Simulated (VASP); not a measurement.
Input:

```yaml
crystal:
  lattice:
    - [0.00000, 3.15034, 3.15034]
    - [3.15034, 0.00000, 3.15034]
    - [3.15034, 3.15034, 0.00000]
  atoms:
    - { symbol: Sr, position: [0.96826, 0.03174, 0.96826] }
    - { symbol: Se, position: [0.50000, 0.50000, 0.50000] }
```

Level of theory: PBE GGA, VASP's PBE PAW potentials (set 64) (plane waves; VASP 6.6.1). Run with 480 eV cut-off, 8×8×8 Γ-centred mesh, Gaussian smearing of 0.050 eV, potentials Sr_sv Se.

Question: Estimate the energy per atom (σ→0), largest force, band gap (on the k-mesh) with the smallest direct gap where there is one.

Answer: 
```yaml
band gap (on the k-mesh): 2.30 eV
smallest direct gap (on the k-mesh): 2.81 eV
energy per atom (σ→0): -4.610 eV/atom
largest_force: 0.565 eV/Å
```

Only differences to runs with the same potentials and settings are physical.

The compound is SrSe in the rock salt structure. This cell was strained or had an atom moved on purpose.
